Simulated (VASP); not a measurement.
The input files of a VASP run:

File POSCAR:
```
ZrB2
1
    1.6167000000    -2.8002070000     0.0000000000
    1.6167000000     2.8002070000     0.0000000000
    0.0000000000     0.0000000000     3.6006000000
Zr B
1 2
Direct
  0.0281847255   0.0460405483   0.0000000000
  0.3333330000   0.6666670000   0.5000000000
  0.6666670000   0.3333330000   0.5000000000
```

### INCAR
```
SYSTEM = ZrB2
PREC = Accurate
ENCUT = 520
EDIFF = 1E-6
NELM = 100
ALGO = Normal
LREAL = .FALSE.
LASPH = .TRUE.
ISMEAR = 1
SIGMA = 0.1
GGA = PE
LMAXMIX = 4
LWAVE = .FALSE.
LCHARG = .FALSE.
ISIF = 2
IBRION = 2
NSW = 0
EDIFFG = -0.01
```

KPOINTS:
```
Automatic mesh
0
Gamma
8 8 7
0 0 0
```

POTCAR, in this order: Zr_sv B (PBE.64 set). Program: vasp_std.

Output of the run:

### standard output
```
 POSCAR found type information on POSCAR ZrB
 POSCAR found :  2 types and       3 ions
 Reading from existing POTCAR
 Reading from existing POTCAR
 LDA part: xc-table for (Slater+PW92), standard interpolation
 POSCAR, INCAR and KPOINTS ok, starting setup
 WAVECAR not read
 entering main loop
       N       E                     dE             d eps       ncg     rms          rms(c)
DAV:   1     0.103083015495E+03    0.10308E+03   -0.95731E+03  3536   0.136E+03
DAV:   2    -0.214704257995E+02   -0.12455E+03   -0.12100E+03  4056   0.334E+02
DAV:   3    -0.273226928047E+02   -0.58523E+01   -0.57716E+01  6228   0.599E+01
DAV:   4    -0.274271941506E+02   -0.10450E+00   -0.10446E+00  4411   0.766E+00
DAV:   5    -0.274291031288E+02   -0.19090E-02   -0.19089E-02  5586   0.822E-01    0.192E+01
DAV:   6    -0.248408191776E+02    0.25883E+01   -0.79394E+00  4529   0.192E+01    0.758E+00
DAV:   7    -0.248204268374E+02    0.20392E-01   -0.84215E-01  5421   0.586E+00    0.281E+00
DAV:   8    -0.248200908988E+02    0.33594E-03   -0.77458E-02  4333   0.256E+00    0.712E-01
DAV:   9    -0.248181455184E+02    0.19454E-02   -0.13269E-02  4751   0.930E-01    0.137E-01
DAV:  10    -0.248181287428E+02    0.16776E-04   -0.78985E-04  4592   0.262E-01    0.377E-02
DAV:  11    -0.248181429170E+02   -0.14174E-04   -0.29268E-05  4985   0.652E-02    0.102E-02
DAV:  12    -0.248181427812E+02    0.13576E-06   -0.13885E-06  3170   0.129E-02
   1 F= -.24818143E+02 E0= -.24818044E+02  d E =-.297493E-03
```

File OUTCAR:
```
------------------------ aborting loop because EDIFF is reached ----------------------------------------
  FORCE on cell =-STRESS in cart. coord.  units (eV):
  Direction    XX          YY          ZZ          XY          YZ          ZX
  --------------------------------------------------------------------------------------
  Total       -2.3146350     -2.4753207     -1.7835220      0.0803214      0.0000000      0.0000000
  in kB     -113.7545179   -121.6515410    -87.6525598      3.9474588      0.0000000      0.0000000
  external PRESSURE =    -107.6862062 kB  Pullay stress =       0.0000000 kB
  volume of cell :       32.60
      direct lattice vectors                 reciprocal lattice vectors
     1.616700000 -2.800207000  0.000000000     0.309271974 -0.178558228  0.000000000
     1.616700000  2.800207000  0.000000000     0.309271974  0.178558228  0.000000000
     0.000000000  0.000000000  3.600600000     0.000000000  0.000000000  0.277731489
 POSITION                                       TOTAL-FORCE (eV/Angst)
 -----------------------------------------------------------------------------------
      0.12000      0.05000      0.00000        -1.318484     -0.549292      0.000000
      1.61670      0.93340      1.80030         0.691633      0.306570      0.000000
      1.61670     -0.93340      1.80030         0.626851      0.242722      0.000000
 -----------------------------------------------------------------------------------
    total drift:                               -0.000118     -0.000019     -0.000000
  FREE ENERGIE OF THE ION-ELECTRON SYSTEM (eV)
  ---------------------------------------------------
  free  energy   TOTEN  =       -24.8181427812 eV

  energy  without entropy=      -24.8178452886  energy(sigma->0) =      -24.81804362
```
(Selected blocks of OUTCAR.)

### Question
The run ends quietly. Is anything wrong with it?

### Answer
The cause: NSW = 0, so the ions never move. The run ends without an error. Against the sound run, the energy per atom (σ→0) increases by 0.031 eV/atom; the pressure goes up by 1.02 GPa; the largest force increases by 1.424 eV/Å. To mend it, set NSW = 40.

The mended run (PBE GGA, plane waves, VASP's PBE PAW potentials (set 64)) converges, and its OSZICAR ends with
```
   7 F= -.24910829E+02 E0= -.24910690E+02  d E =-.347965E-04
```

The compound is ZrB2 in the AlB2 type structure. The cell was not relaxed at this level, atoms are displaced from their ideal sites.
